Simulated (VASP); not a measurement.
## ZrIr (space group Pm-3m): computed properties

Method: PBEsol GGA, VASP's PBE PAW potentials (set 64) (plane waves; VASP).

```json
{
 "space_group": "Pm-3m (221)",
 "cell": "a = b = c = 3.2684 Å, α = β = γ = 90.00°",
 "volume_per_atom": "17.46 Å^3/atom",
 "band gap (over mesh and band path)": "none (metal, semimetal or under 0.01 eV)",
 "band_gap_with_spin_orbit_coupling": "none (metallic)",
 "density": "13.48 g/cm³",
 "optical Γ-point spectrum": "155 (×3) cm⁻¹",
 "C11": "204 GPa",
 "C12": "212 GPa",
 "C44": "60.6 GPa"
}
```

```cif
data_IrZr
_chemical_formula_sum 'Zr1 Ir1'
_space_group_name_H-M_alt 'P 1'
_space_group_IT_number 1
_cell_length_a 3.26835
_cell_length_b 3.26835
_cell_length_c 3.26835
_cell_angle_alpha 90.000
_cell_angle_beta 90.000
_cell_angle_gamma 90.000
loop_
_space_group_symop_operation_xyz
  'x, y, z'
loop_
_atom_site_label
_atom_site_type_symbol
_atom_site_fract_x
_atom_site_fract_y
_atom_site_fract_z
_atom_site_occupancy
Zr1 Zr 0.50000 0.50000 0.50000 1
Ir1 Ir 0.00000 0.00000 0.00000 1
```

Finite-difference elastic constants of metals are sensitive to mesh and smearing; shear constants can be off by tens of GPa. Here C11 is below C12, so as computed the cubic cell is elastically unstable against a tetragonal shear, though by a margin within that uncertainty. Unless said otherwise, spin-orbit coupling is left out, though it shifts the bands of the heavy elements here.

The structure comes from a computed database's ZrIr entry (Pm-3m); how it stands against other phases isn't given here. It was relaxed first. Symmetry was kept, so distortions that lower it aren't found. The electron count is odd and the run is not spin-polarised, which forces a metal.
